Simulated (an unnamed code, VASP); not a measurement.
# Cross-check of CaLa4Al2Si5O20 (lanthanum aluminosilicate glass) between VASP and the unnamed code

Aim: how closely do two programs agree when they are given the same cell, functional and k mesh? Of the first pair: The structure shown is the start of the unnamed-code relaxation below; VASP solves that cell, so the two are compared at the walk's first step.

Main program and level: unnamed code; plane waves, with VASP 6.6.1 beside it; PBE.

### Step 1. Starting point

The cell holds 32 atoms: 5 Si, 4 La, 2 Al, 1 Ca and 20 O. Cell: a = 7.740 Å, b = 7.740 Å, c = 7.740 Å, α = 90.0°, β = 90.0°, γ = 90.0°. As first built, before any earlier steps moved the atoms or strained the cell (in the runner's words): kind lanthanum aluminosilicate glass; units_of_the_quenched_model {'SiO2': 5, 'Al2O3': 1, 'CaO': 7}; melt_K 4000; rate_K_ps 20; atoms 32; after_quench three divalent ions replaced by two La; volume times 1.03.

### Step 2. The unnamed code: relaxation, PBE

The unnamed code runs on its default PAW (the set named soft_2) files.

The two programs are compared at the cell with which this relaxation starts, whose forces are those of its first step.

input.yaml

```yaml
crystal:
  lattice:
    - [7.7404071886, 0.0, 0.0]
    - [0.0, 7.7404071886, 0.0]
    - [0.0, 0.0, 7.7404071886]
  atoms:
    - { symbol: Si, position: [0.670027, 0.346379, 0.716013] }
    - { symbol: Si, position: [0.299344, 0.724098, 0.294311] }
    - { symbol: Si, position: [0.122112, 0.468509, 0.561603] }
    - { symbol: Si, position: [0.621271, 0.727744, 0.561587] }
    - { symbol: Si, position: [0.927982, 0.331628, 0.247835] }
    - { symbol: La, position: [0.946931, 0.033504, 0.654148] }
    - { symbol: La, position: [0.662493, 0.052141, 0.943565] }
    - { symbol: La, position: [0.833282, 0.613482, 0.899554] }
    - { symbol: La, position: [0.554178, 0.399497, 0.207712] }
    - { symbol: Al, position: [0.258056, 0.100145, 0.166244] }
    - { symbol: Al, position: [0.386133, 0.140084, 0.547338] }
    - { symbol: Ca, position: [0.254148, 0.821323, 0.85561] }
    - { symbol: O, position: [0.857279, 0.294058, 0.79041] }
    - { symbol: O, position: [0.087758, 0.574062, 0.736485] }
    - { symbol: O, position: [0.196081, 0.891568, 0.225556] }
    - { symbol: O, position: [0.577399, 0.407411, 0.8924] }
    - { symbol: O, position: [0.477667, 0.752142, 0.406706] }
    - { symbol: O, position: [0.562795, 0.784725, 0.75007] }
    - { symbol: O, position: [0.102231, 0.266531, 0.151852] }
    - { symbol: O, position: [0.85363, 0.518576, 0.187297] }
    - { symbol: O, position: [0.399935, 0.165626, 0.324468] }
    - { symbol: O, position: [0.348536, 0.614053, 0.124462] }
    - { symbol: O, position: [0.179068, 0.605409, 0.413559] }
    - { symbol: O, position: [0.982949, 0.344416, 0.455081] }
    - { symbol: O, position: [0.659975, 0.511469, 0.58293] }
    - { symbol: O, position: [0.922474, 0.895975, 0.931108] }
    - { symbol: O, position: [0.286769, 0.347164, 0.60685] }
    - { symbol: O, position: [0.782678, 0.186951, 0.215604] }
    - { symbol: O, position: [0.59208, 0.17051, 0.640596] }
    - { symbol: O, position: [0.23602, 0.993636, 0.607489] }
    - { symbol: O, position: [0.365781, 0.091448, 0.975301] }
    - { symbol: O, position: [0.794567, 0.819371, 0.504174] }
  symmetry: { detect: false }
kpoints:
  mp_grid: { grid: [1, 1, 1] }
scf:
  occupations: { method: fermi_dirac, width: 0.05 }
hamiltonian:
  xc: pbe
output:
  forces: true
  stress: true
relax:
  f_tol: 0.04
  max_steps: 150
  escape_saddle: false
  cell: { stress_tol: 0.6, fix: [shape] }
```

Launch:

```console
$ dft run input.yaml --threads 4 --pin off --max-ram 8192MiB --backend cpu --events-out ev --progress --plain --runs-dir out
```

Numbers of over 12 decimals in the logs are rounded to 6 here.

The program printed:

```text
Engine: dft, aarch64-unknown-linux-gnu
Pseudopotentials: kind: paw
Pseudopotential: Si, paw, valence charge 4, recommended cutoff 420 eV (normal), Si.paw
Pseudopotential: La, paw, valence charge 11, recommended cutoff 420 eV (normal), La.paw
Pseudopotential: Al, paw, valence charge 3, recommended cutoff 420 eV (normal), Al.paw
Pseudopotential: Ca, paw, valence charge 10, recommended cutoff 420 eV (normal), Ca.paw
Pseudopotential: O, paw, valence charge 6, recommended cutoff 420 eV (normal), O.paw
Functional definition: PBE
  parameter kappa = 0.804
  parameter beta = 0.066725
  exchange = pbe_x(kappa = kappa, mu = beta*pi^2/3)
  correlation = pbe_c(beta = beta)
Crystal: 32 atoms, lattice volume = 463.758 Å³
Basis set: ecut = 420 eV, 9045 PW (Γ), exchange–correlation on 108×108×108 points (8 copies of the dense FFT grid, shifted against one another)
Bands: 132, of which v1, the nominal top of the filled ones, is band 100 counted from 1 (99 counted from 0)
Symmetry: 1 space group operations
k-points: 1
Non-local potential: Si, projectors of the file, l = 0: 2, l = 1: 2, l = 2: 2
Non-local potential: La, projectors of the file, l = 0: 3, l = 1: 2, l = 2: 2, l = 3: 3
Non-local potential: Al, projectors of the file, l = 0: 2, l = 1: 2, l = 2: 1
Non-local potential: Ca, projectors of the file, l = 0: 3, l = 1: 2, l = 2: 2
Non-local potential: O, projectors of the file, l = 0: 2, l = 1: 2, l = 2: 1
PAW form: soft (Blöchl's): semilocal exchange-correlation on the pseudo side does not see the compensation charge
PAW one-centre angular grid: Si, 110 points (default); XC on 64 Gauss nodes
PAW one-centre angular grid: La, 590 points (default); XC on 64 Gauss nodes
PAW one-centre angular grid: Al, 110 points (default); XC on 64 Gauss nodes
PAW one-centre angular grid: Ca, 110 points (default); XC on 64 Gauss nodes
PAW one-centre angular grid: O, 110 points (default); XC on 64 Gauss nodes
Initial density: superposition of atomic densities (neutral atoms: chi_scale 0, normalization atom), corrected by the library's trained network
Initial wavefunctions: pseudopotential atomic-orbital guess
Functional: x = pbe(κ = 0.804, μ = 0.219515), c = pbe(β = 0.066725)
SCF iter   1: F=—  HF=-42461.201011 eV  |F-HF|=—  |Δ(HF+E_count)|=         —  Δρ=3.44e-3  dr2=6.16e-2  ethr=1.77e-3  ⟨swp⟩=9.0  Hψ=674  notcnv=0
preconditioner: auto → Resta (q_TF=auto, 2.371 Å⁻¹)  ε∞=4.8  [insulator: Δε(μ)=3.087 eV  Ē_g=12.212 eV  σ=0.050 eV  W_gap=1.00  n_scr=92 (ndim 8)  ℏωp=23.8 eV  f_vac=0.093  D(μ)=0.00/eV (n_scr^D=0)  ε∞_Penn≈4.8]
SCF iter   2: F=—  HF=-42461.185416 eV  |F-HF|=—  |Δ(HF+E_count)|=   1.56e-2  Δρ=1.74e-3  dr2=1.37e-2  ethr=3.08e-5  ⟨swp⟩=2.0  Hψ=251  notcnv=0  defer=28
SCF iter   3: F=—  HF=-42461.185679 eV  |F-HF|=—  |Δ(HF+E_count)|=   2.63e-4  Δρ=8.01e-4  dr2=4.01e-3  ethr=6.84e-6  ⟨swp⟩=2.0  Hψ=205  notcnv=0  defer=28
SCF iter   4: F=—  HF=-42461.185646 eV  |F-HF|=—  |Δ(HF+E_count)|=   3.23e-5  Δρ=3.01e-4  dr2=5.40e-4  ethr=2.00e-6  ⟨swp⟩=2.0  Hψ=203  notcnv=0  defer=28
SCF iter   5: F=—  HF=-42461.185654 eV  |F-HF|=—  |Δ(HF+E_count)|=   7.68e-6  Δρ=1.58e-4  dr2=1.30e-4  ethr=2.70e-7  ⟨swp⟩=2.0  Hψ=185  notcnv=0  defer=28
SCF iter   6: F=—  HF=-42461.185689 eV  |F-HF|=—  |Δ(HF+E_count)|=   3.49e-5  Δρ=5.94e-5  dr2=1.92e-5  ethr=6.50e-8  ⟨swp⟩=2.0  Hψ=184  notcnv=0  defer=28
SCF iter   7: F=—  HF=-42461.185607 eV  |F-HF|=—  |Δ(HF+E_count)|=   8.15e-5  Δρ=3.23e-5  dr2=5.27e-6  ethr=9.61e-9  ⟨swp⟩=2.0  Hψ=227  notcnv=0  defer=28
SCF iter   8: F=—  HF=-42461.185609 eV  |F-HF|=—  |Δ(HF+E_count)|=   2.04e-6  Δρ=9.68e-6  dr2=6.31e-7  ethr=2.63e-9  ⟨swp⟩=2.0  Hψ=178  notcnv=0  defer=28
SCF iter   9: F=—  HF=-42461.185610 eV  |F-HF|=—  |Δ(HF+E_count)|=   5.67e-7  Δρ=6.89e-6  dr2=2.30e-7  ethr=3.15e-10  ⟨swp⟩=2.0  Hψ=195  notcnv=0  defer=28
SCF iter  10: F=-42461.185610 eV  HF=-42461.185610 eV  |F-HF|=1.19e-8  |Δ(HF+E_count)|=   4.65e-8  Δρ=2.64e-6  dr2=3.57e-8  ethr=5.00e-11  ⟨swp⟩=4.0  Hψ=434  notcnv=0
SCF 1 converged in 10 iterations: F = -42461.185610 eV  dr2 = 3.57e-8
  greatest PAW one-centre occupation: 0.995 electrons in one spin orbital (limit 2), on the Ca atom at site 11 (counted from 0), in its partial waves of l = 0
relax step   1: F+E_penalty+E_count = -42461.18561007 eV  Δ(F+E_penalty+E_count) = +0.000e0 eV  max|allowed force component| = 3.433e0 eV/Å  Δτ_max = 0.0000 Å  P = +4.918 GPa  Ω = 463.758 Å³  fix = [alpha, beta, gamma, b/a, c/a]  reactions: b/a +0.072, c/a -0.114 GPa; alpha -0.692, beta +3.300, gamma -1.649 GPa/rad  (10 SCF iters, accepted)
[...]
relax step  19: F+E_penalty+E_count = -42464.64894688 eV  Δ(F+E_penalty+E_count) = -5.151e-4 eV  max|allowed force component| = 3.747e-2 eV/Å  Δτ_max = 0.0214 Å  P = +0.002 GPa  Ω = 480.581 Å³  energy of the carried Pulay correction = -5.219e-2 eV  fix = [alpha, beta, gamma, b/a, c/a]  reactions: b/a +0.043, c/a -1.357 GPa; alpha -0.987, beta +1.424, gamma -1.073 GPa/rad  (7 SCF iters, dr2 threshold 1.45e-7 eV, accepted)
[...]
relax step  20: F+E_penalty+E_count = -42464.72035277 eV  Δ(F+E_penalty+E_count) = -7.141e-2 eV  max|allowed force component| = 3.747e-2 eV/Å  Δτ_max = 0.0000 Å  P = +0.240 GPa  Ω = 480.581 Å³  fix = [alpha, beta, gamma, b/a, c/a]  reactions: b/a +0.040, c/a -1.360 GPa; alpha -0.989, beta +1.429, gamma -1.079 GPa/rad  stress off target by 2.40e-1 GPa on what of the cell is left free  SCF on the basis re-selected at this cell (its energy is not comparable with the rows above)  (5 SCF iters)
basis re-selected at this cell: Δ(F+E_penalty+E_count) = -7.141e-2 eV, ΔP = +0.238 GPa vs the last step (what re-selecting the basis moved, of the pressure what is left beyond the Pulay correction that the steps carried, after the strain that the cell walked since its last selection, with what the two solves' SCF thresholds leave and, on support functions, any second-order correction that the steps lacked; it is no m [...]
SCF converged after 5 iterations
Free energy (F): -42464.720353 eV
Harris-Foulkes:  -42464.720353 eV  (|F-HF|=3.84e-8)
Internal energy: -42464.720353 eV  (E = F + TS)
E sigma→0 (E₀):  -42464.720353 eV
Fermi energy:    7.042011 eV
--- Per-component energies (eV) ---
  E_band       = -737.189162
  E_kinetic    = 4865.790936
  E_local      = -11788.249976  (includes V_loc(G=0)·N_el)
  E_nonlocal   = 1548.537733
  E_hartree    = 4331.675093
  E_xc         = -2543.395128
  E_vxc        = -2958.877442  (∫ρ·V_xc dr)
  E_paw        = -29196.803888  (= ΣΔE_a)
  E_vpaw       = -1067.792563  (= ΣTr[D̂ρ^β])
  E_aug_tail   = 0.049877  (compensation charges beyond the density's cutoff)
  E_ewald      = -9682.325000
  E_smearing   = -0.000000  (= −TS)
  E_closure    = 0.000000  (closes the sum)
  Σ components = -42464.720353   (vs F -42464.720353, Δ=0.00e0)
--- Forces (eV/Å), atoms counted from 1 ---
  atom   1  Si     0.00629281    -0.00132041     0.03469953
  atom   2  Si    -0.01495764     0.01079347    -0.00443455
  atom   3  Si    -0.01658180    -0.02038763     0.01300168
  atom   4  Si    -0.00545793     0.01938651     0.02313408
  atom   5  Si    -0.00251485    -0.00611633    -0.00271007
  atom   6  La    -0.00619639    -0.00558936    -0.00610426
  atom   7  La    -0.00704235     0.01981863     0.00021041
  atom   8  La     0.00473115    -0.00404151    -0.00176466
  atom   9  La     0.01339725    -0.02229561    -0.00627272
  atom  10  Al     0.01369258     0.01961574     0.01610171
  atom  11  Al     0.00515805     0.03746893     0.01627321
  atom  12  Ca     0.00037233     0.00812395     0.00131063
  atom  13  O      0.00451783     0.00105686    -0.00278460
  atom  14  O      0.00076147     0.00412231    -0.00325074
  atom  15  O     -0.01333381    -0.00315511    -0.00009664
  atom  16  O      0.00203690     0.00044974    -0.00713088
  atom  17  O      0.01566752    -0.01696765    -0.02113891
  atom  18  O      0.00266462     0.00116240    -0.00436875
  atom  19  O     -0.00028198    -0.00544560    -0.00262870
  atom  20  O      0.00020471     0.00776083     0.00170197
  atom  21  O     -0.01143005    -0.00257808    -0.01964670
  atom  22  O      0.00351542    -0.00239471    -0.00360873
  atom  23  O      0.00722418     0.01857101     0.01504211
  atom  24  O      0.00160490     0.00623862     0.00214178
  atom  25  O     -0.00105197    -0.01168986    -0.02529236
  atom  26  O      0.00324906     0.00932881     0.01218143
  atom  27  O      0.01163175    -0.03645221    -0.01897072
  atom  28  O     -0.00256006    -0.00372708    -0.00060607
  atom  29  O     -0.01070096     0.00563191    -0.00910872
  atom  30  O     -0.00892284    -0.01752630     0.01228892
  atom  31  O      0.00091863    -0.00731093    -0.00922809
  atom  32  O      0.00342576    -0.00254081     0.00108948
  max |Σ_I F_I| component: 3.43e-5 eV/Å
--- Stress (GPa, compression-positive) ---
        1.560483       1.079193      -1.429438
        1.079204       0.279867       0.989307
       -1.429447       0.989309      -1.119764
  P = ⅓ Tr σ = 0.2402 GPa (2.402 kbar)
--- Relaxed structure (19 steps of the walk, 18 accepted, 1 SCFs on fresh bases) ---
  F+E_penalty+E_count = -42464.72035277 eV   max|allowed force component| = 3.747e-2 eV/Å   (the final SCF, on the basis selected at the relaxed cell)
  cell:  # Å, volume = 480.5815 Å³
    - [7.832896, 0, 0]
    - [0, 7.832896, 0]
    - [0, 0, 7.832896]
  atoms:
    - { symbol: Si, position: [0.644241, 0.339541, 0.720215] }
    - { symbol: Si, position: [0.303610, 0.742925, 0.298047] }
    - { symbol: Si, position: [0.134583, 0.471596, 0.547097] }
    - { symbol: Si, position: [0.616692, 0.718500, 0.573842] }
    - { symbol: Si, position: [0.933940, 0.331307, 0.237733] }
    - { symbol: La, position: [0.954408, 0.031437, 0.601241] }
    - { symbol: La, position: [0.678796, 0.054712, 0.977729] }
    - { symbol: La, position: [0.860442, 0.615749, 0.878278] }
    - { symbol: La, position: [0.537294, 0.435400, 0.214070] }
    - { symbol: Al, position: [0.256997, 0.098765, 0.176733] }
    - { symbol: Al, position: [0.362531, 0.152154, 0.556898] }
    - { symbol: Ca, position: [0.294287, 0.809580, 0.852774] }
    - { symbol: O, position: [0.842859, 0.286006, 0.760707] }
    - { symbol: O, position: [0.085573, 0.605535, 0.698249] }
    - { symbol: O, position: [0.180826, 0.907433, 0.275826] }
    - { symbol: O, position: [0.579859, 0.391373, 0.913657] }
    - { symbol: O, position: [0.479616, 0.761250, 0.419196] }
    - { symbol: O, position: [0.570122, 0.768436, 0.770598] }
    - { symbol: O, position: [0.093709, 0.248727, 0.134719] }
    - { symbol: O, position: [0.853784, 0.510128, 0.161405] }
    - { symbol: O, position: [0.391164, 0.196173, 0.333933] }
    - { symbol: O, position: [0.376029, 0.671253, 0.115670] }
    - { symbol: O, position: [0.213173, 0.574851, 0.381950] }
    - { symbol: O, position: [0.985346, 0.352760, 0.445281] }
    - { symbol: O, position: [0.629969, 0.499203, 0.578024] }
    - { symbol: O, position: [0.913847, 0.901212, 0.878960] }
    - { symbol: O, position: [0.267104, 0.340332, 0.630706] }
    - { symbol: O, position: [0.767648, 0.201205, 0.231305] }
    - { symbol: O, position: [0.567183, 0.158177, 0.653818] }
    - { symbol: O, position: [0.234832, 0.984172, 0.627128] }
    - { symbol: O, position: [0.391952, 0.039038, 1.009270] }
    - { symbol: O, position: [0.799212, 0.794703, 0.522859] }
```

Elapsed: 44 s, on 4 threads of Arm Neoverse V1, shared host; peak memory 0.59 GiB.

### Step 3. VASP: single point, PBE, start cell, pair 1

The same cell, functional, mesh and smearing now go to VASP, with its own data sets.

Lines of VASP's logs that name or quote its potential files are left out.

INCAR

```
SYSTEM = CaLa4Al2Si5O20
PREC = Accurate
ENCUT = 520
EDIFF = 1E-06
NELM = 200
ISMEAR = -1
SIGMA = 0.05
LREAL = Auto
ALGO = Normal
GGA = PE
NBANDS = 124
LASPH = .TRUE.
LORBIT = 11
LWAVE = .FALSE.
LCHARG = .FALSE.
ISIF = 2
GGA_COMPAT = .FALSE.
EFERMI = MIDGAP
LMAXMIX = 6
```

POSCAR

```
CaLa4Al2Si5O20
1.0
    7.7404070000      0.0000000000      0.0000000000
    0.0000000000      7.7404070000      0.0000000000
    0.0000000000      0.0000000000      7.7404070000
Si La Al Ca O
5 4 2 1 20
Direct
    0.6700270412      0.3463790728      0.7160129952
    0.2993439492      0.7240979706      0.2943110097
    0.1221120543      0.4685089557      0.5616030268
    0.6212710779      0.7277440321      0.5615870070
    0.9279820816      0.3316280397      0.2478350299
    0.9469310851      0.0335040522      0.6541480312
    0.6624930705      0.0521410567      0.9435649831
    0.8332820225      0.6134819526      0.8995539899
    0.5541779651      0.3994969515      0.2077119459
    0.2580560686      0.1001449924      0.1662439714
    0.3861330548      0.1400839775      0.5473380147
    0.2541480054      0.8213229614      0.8556100474
    0.8572790811      0.2940580515      0.7904099875
    0.0877580468      0.5740620616      0.7364850453
    0.1960810329      0.8915679757      0.2255559688
    0.5773989662      0.4074110056      0.8923999733
    0.4776670012      0.7521419739      0.4067060040
    0.5627949538      0.7847250151      0.7500699899
    0.1022310584      0.2665309460      0.1518519633
    0.8536300481      0.5185759612      0.1872969987
    0.3999350422      0.1656260452      0.3244679511
    0.3485360654      0.6140529820      0.1244620599
    0.1790679741      0.6054089921      0.4135590028
    0.9829490878      0.3444159978      0.4550809796
    0.6599749858      0.5114689706      0.5829300707
    0.9224739733      0.8959749791      0.9311080154
    0.2867690291      0.3471640445      0.6068500016
    0.7826779651      0.1869510221      0.2156040374
    0.5920799772      0.1705100262      0.6405960307
    0.2360200181      0.9936359936      0.6074889860
    0.3657810242      0.0914480337      0.9753010404
    0.7945670040      0.8193709969      0.5041740053
```

KPOINTS

```
Automatic mesh
0
Gamma
1 1 1
0 0 0
```

Potentials, in the order of the species: Si, La, Al, Ca_sv and O (PBE family, release 64).

Launch:

```console
$ mpirun -np 4 vasp_gam
```

The program printed:

```text
[banner, memory and clock lines left out]
running    4 mpi-ranks, on    1 nodes
[...]
LDA part: xc-table for (Slater+PW92), standard interpolation
 POSCAR, INCAR and KPOINTS ok, starting setup
[...]
entering main loop
       N       E                     dE             d eps       ncg     rms          rms(c)
DAV:   1     0.402958119821E+04    0.40296E+04   -0.85436E+04   316   0.251E+03
DAV:   2     0.128293065683E+04   -0.27467E+04   -0.25339E+04   272   0.776E+02
DAV:   3     0.217406760663E+03   -0.10655E+04   -0.91972E+03   276   0.316E+02
DAV:   4    -0.183897938491E+03   -0.40130E+03   -0.36940E+03   344   0.170E+02
[...]
DAV:  16    -0.246492181653E+03   -0.51369E-05   -0.90581E-05   416   0.503E-02    0.163E-02
DAV:  17    -0.246492183356E+03   -0.17037E-05   -0.39807E-05   408   0.236E-02    0.561E-03
DAV:  18    -0.246492184310E+03   -0.95379E-06   -0.63622E-06   312   0.120E-02
   1 F= -.24649218E+03 E0= -.24649218E+03  d E =-.102004E-11
```

OUTCAR, selected parts (step 3):

```text
  Total       14.5097442     14.5706046     14.1369720      4.7651620      2.0915059     -9.6760988
  in kB       50.1278351     50.3380935     48.8399925     16.4625408      7.2256725    -33.4286999
  external PRESSURE =      49.7686403 kB  Pullay stress =       0.0000000 kB

 POSITION                                       TOTAL-FORCE (eV/Angst)
 -----------------------------------------------------------------------------------
      5.18628      2.68111      5.54223        -1.828709      1.682901     -0.889097
      2.31704      5.60481      2.27809        -1.178705      0.053287     -0.390870
      0.94520      3.62645      4.34704         2.478516     -0.436595     -0.528324
      4.80889      5.63304      4.34691        -0.357269     -0.672363     -1.517859
      7.18296      2.56694      1.91834         3.442996     -0.430217     -0.361280
      7.32963      0.25934      5.06337         1.823936     -0.166974     -2.647663
      5.12797      0.40359      7.30358        -1.336321     -0.321841      1.950515
      6.44994      4.74860      6.96291         1.782300      0.300720      0.425166
      4.28956      3.09227      1.60778        -2.226166      1.301538      0.199902
      1.99746      0.77516      1.28680        -1.980484      0.291505      0.376815
      2.98883      1.08431      4.23662        -1.679403      2.301848      0.037420
      1.96721      6.35737      6.62277         0.835464     -0.828582      0.576031
      6.63569      2.27613      6.11810         0.603905     -0.598023     -0.140524
      0.67928      4.44347      5.70069        -1.583214      1.341151      1.097202
[...]
-----------------------------------------------------------------------------------
    total drift:                                0.007598      0.004336     -0.009901

  FREE ENERGIE OF THE ION-ELECTRON SYSTEM (eV)
  ---------------------------------------------------
  free  energy   TOTEN  =      -246.4921843102 eV

  energy  without entropy=     -246.4921843102  energy(sigma->0) =     -246.49218431

[... 3 further parts left out ...]
[key lines of the parts left out:]
E-fermi :   4.9758
```

The run ends at a pressure of 4.98 GPa, with forces up to 3.5 eV/Å.

### Step 4. Comparison

Known differences besides the potentials themselves: the cutoff is 420 eV in the unnamed code and 520 eV in VASP (PREC = Accurate, projectors in real space). Total energies have different zeros and are not compared.

Forces on 10 of the 32 atoms, those with the largest forces and the largest differences (eV/Å; atoms numbered as in POSCAR):

```csv
atom,"unnamed code x, y, z","VASP x, y, z"
Si1,"-1.813, 1.663, -0.832","-1.829, 1.683, -0.889"
Si3,"2.505, -0.445, -0.506","2.479, -0.437, -0.528"
Si4,"-0.322, -0.616, -1.463","-0.357, -0.672, -1.518"
Si5,"3.433, -0.439, -0.391","3.443, -0.430, -0.361"
La6,"1.817, -0.160, -2.642","1.824, -0.167, -2.648"
La9,"-2.211, 1.306, 0.226","-2.226, 1.302, 0.200"
Al11,"-1.721, 2.281, 0.030","-1.679, 2.302, 0.037"
O16,"0.122, -0.131, 1.251","0.097, -0.106, 1.344"
O18,"-0.429, 0.919, 2.278","-0.442, 0.941, 2.354"
O32,"1.084, 0.760, 0.614","1.176, 0.819, 0.601"
```

The forces differ by 34 meV/Å r.m.s., which is 3.0 % of the r.m.s. force of 1.109 eV/Å (both taken over all components).

### Step 5. The unnamed code: relaxation, PBE

This run makes the geometry at which the two programs are then compared. The cell compared in this pair holds 480.58 Å³, against 463.76 Å³ for the pair before.

The structure compared here is the end of the unnamed-code relaxation.

This is the run of step 2 again, met here at its other cell.

(Continued in part 2 of 2.)

[Lines on the potential files, build, host, timing and source positions are cut from VASP's logs without a mark.]

[Logs are printed without paths, hosts, clocks, repeated set-up lines and the standing remarks that a program may print on its own settings, such as how far it seeks lower states.]

[Hosts, paths, dates, database ids (printed as entryN), source tags and the programs' standing remarks are cut or masked in the printed files.]

[VASP runs that did not converge can be left out without a line of their own.]
